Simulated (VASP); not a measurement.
VASP runs on CsBr (CsCl type) share one base input (PBE GGA, plane waves, VASP's PBE PAW potentials (set 64)) and change the settings named in each case.

KPOINTS:
```
Automatic mesh
0
Gamma
6 6 6
0 0 0
```

**INCAR**
```
! general
SYSTEM  = CsBr
PREC    = Accurate
ENCUT   = 400
LREAL   = .False.
LASPH   = .True.   ! aspherical one-centre terms

! electronic loop
EDIFF   = 1E-6
NELM    = 100   ! most electronic steps
ALGO    = Normal   ! blocked Davidson
LMAXMIX = 4   ! l cut-off of mixed one-centre charges

! smearing
ISMEAR  = 0
SIGMA   = 0.05   ! width (eV)

! functional
GGA     = PE   ! PBE

! ions
ISIF    = 2   ! forces and stress, cell fixed

! output
LWAVE   = .False.
LCHARG  = .False.
```

File POSCAR:
```
CsBr
1.0
  4.2915880000   0.0000000000   0.0000000000
  0.0000000000   4.3898390000   0.0000000000
  0.0000000000   0.0000000000   4.3928310000
Cs Br
1 1
Cart
  0.0000000000   0.0000000000   0.0000000000
  2.1772813812   2.1949195000   2.1964155000
```

POTCAR, in this order: Cs_sv Br (PBE.64 set). Program: vasp_std.

```json
[
 {"change": "base run", "E(σ→0) (eV/atom)": "-3.0097", "pressure (GPa)": "0.29", "gap on the mesh (eV)": "4.26"},
 {"change": "IVDW = 13", "E(σ→0) (eV/atom)": "-3.1669", "pressure (GPa)": "-0.30", "gap on the mesh (eV)": "4.26"},
 {"change": "GGA = 91", "E(σ→0) (eV/atom)": "-3.0405", "pressure (GPa)": "0.18", "gap on the mesh (eV)": "4.27"},
 {"change": "GGA removed, LMIXTAU = .TRUE., METAGGA = TPSS", "E(σ→0) (eV/atom)": "-11.1704", "pressure (GPa)": "0.18", "gap on the mesh (eV)": "…"},
 {"change": "GGA removed, LMIXTAU = .TRUE., METAGGA = SCAN", "E(σ→0) (eV/atom)": "-30.5755", "pressure (GPa)": "-0.59", "gap on the mesh (eV)": "4.96"},
 {"change": "GGA = AM", "E(σ→0) (eV/atom)": "-2.9692", "pressure (GPa)": "…", "gap on the mesh (eV)": "…"},
 {"change": "IVDW = 12", "E(σ→0) (eV/atom)": "-3.2206", "pressure (GPa)": "-0.49", "gap on the mesh (eV)": "4.26"}
]
```

Q: Fill in the missing entries.

A: 
- GGA = AM, pressure (GPa): -0.13
- GGA = AM, gap on the mesh (eV): 4.25
- GGA removed, LMIXTAU = .TRUE., METAGGA = TPSS, gap on the mesh (eV): 4.61

Energies of different potentials or functionals have different zeros. Unless said otherwise, spin-orbit coupling is left out, though it shifts the bands of the heavy elements here.

Left out are runs that ran out of time, are held back, or changed the cell or the kind of run, fixed moments of cells without a moment, rows past the twelfth, gaps on odd meshes, pressures of charged cells and columns that move by less than the noise.

The compound is CsBr in the CsCl type structure. The cell was not relaxed at this level, it is distorted from the ideal structure.
